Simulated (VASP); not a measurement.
Runs of VASP 6.6.1 on O4C3H3. The cell holds a molecule in a box, 10 atoms: a = 14.000 Å, b = 12.000 Å, c = 9.500 Å, α = 90.00°, β = 90.00°, γ = 90.00°. 

```csv
level,potentials or basis,grid for exact exchange (PRECFOCK),screening parameter,exchange at q = 0,moment (μB),largest force (eV/Å)
HSE06,"VASP PAW PBE potentials, release 64 (O, C, H)",Fast,0.2 1/A,-,1.00,(a)
LDA,"VASP PAW LDA potentials, release 64 (O, C, H)",-,-,-,1.00,0.89
PBE0,"VASP PAW PBE potentials, release 64 (O, C, H)",Fast,-,default,1.00,1.33
HF,"VASP PAW PBE potentials, release 64 (O, C, H)",Fast,-,default,1.00,2.99
r2SCAN,"VASP PAW PBE potentials, release 64 (O, C, H)",-,-,-,1.00,(b)
```

Alike in all rows: task hyperfine couplings; spin collinear, ferromagnetic start; fixed moment (μB) 1; cell as given; k mesh 1 × 1 × 1; cutoff (eV) 450; smearing gaussian 0.01 eV.

Task: Estimate the missing entries.

Result: (a) 1.32; (b) 0.78.

Caveats: the standard files for N, O and F lose accuracy on very short bonds; the total moment is fixed, so each spin has its own Fermi level; the PAW data sets were made with another functional, which shifts forces and pressure a little (some runs).

Runs at the PBE level aren't shown here.

Cost: 5 timed runs behind this (inputs of 10 atoms) took 3 to 16 min of wall time each (median 10 min), on 4 MPI ranks of Intel Xeon Platinum 8375C (Ice Lake). Launch command: `mpirun -np 4 vasp_std > vasp.out`. The hosts were shared with other jobs, which can slow a run.
